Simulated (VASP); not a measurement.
Input:

```xyz
8
Lattice="-2.8103 2.8103 5.6405 2.8103 -2.8103 5.6405 2.8103 2.8103 -5.6405" Properties=species:S:1:pos:R:3 pbc="T T T"
Zn     0.0000     2.8103     2.8202
Zn     5.6206     0.0000     0.0000
Sn     2.8103     0.0000     2.8202
Sn     2.8103     2.8103     0.0000
P      1.4052     1.2705    -1.4101
P      1.4052     1.5398     4.2304
P      1.5398    -1.4052     7.0506
P      1.2705     4.2155     1.4101
```

Method: PBEsol GGA, VASP's PBE PAW potentials (set 64) (plane waves; VASP). Numerical set-up: 400 eV cut-off, 13×13×13 Γ-centred mesh, Gaussian smearing of 0.010 eV, potentials Zn Sn_d P.

Give the direction-averaged independent-particle dielectric function (no local fields, no excitons; a broadening of 0.1 eV leaves a tail below the gap, and fine structure carries the noise of the k-mesh).

```csv
ħω (eV),ε₁,ε₂
0.00,13.21,0.00
0.30,13.36,0.10
0.60,13.88,0.30
0.90,14.28,0.89
1.30,15.40,2.34
1.60,16.87,2.61
1.90,18.03,6.79
2.20,15.52,11.63
2.60,12.19,10.29
2.90,11.51,10.09
3.20,13.13,11.30
3.60,11.95,15.97
3.90,8.32,19.03
4.20,3.29,19.77
4.50,-0.79,17.54
4.90,-3.35,13.38
5.20,-3.86,12.03
5.50,-4.95,10.35
5.90,-4.79,7.85
6.20,-4.54,6.99
6.50,-4.68,6.00
6.80,-4.45,4.94
7.20,-4.01,3.91
7.50,-3.51,3.19
7.80,-3.02,2.84
8.20,-2.71,2.66
8.50,-2.51,2.38
8.80,-2.34,2.06
9.10,-2.09,1.94
9.50,-1.97,1.82
9.80,-1.91,1.58
10.10,-1.76,1.35
10.50,-1.53,1.19
10.80,-1.39,1.04
11.10,-1.27,0.95
11.40,-1.13,0.85
11.80,-0.96,0.78
12.10,-0.88,0.74
12.40,-0.82,0.68
12.80,-0.73,0.57
```
ε₂ peaks at 4.2 eV (height 19.8); ε₁(0) averages 13.21, so the electronic refractive index below the gap tends to √13.21 = 3.63.

The structure was generated: ZnSnP2 was put into the chalcopyrite type (I-42d), which need not be its known phase. It was relaxed first.
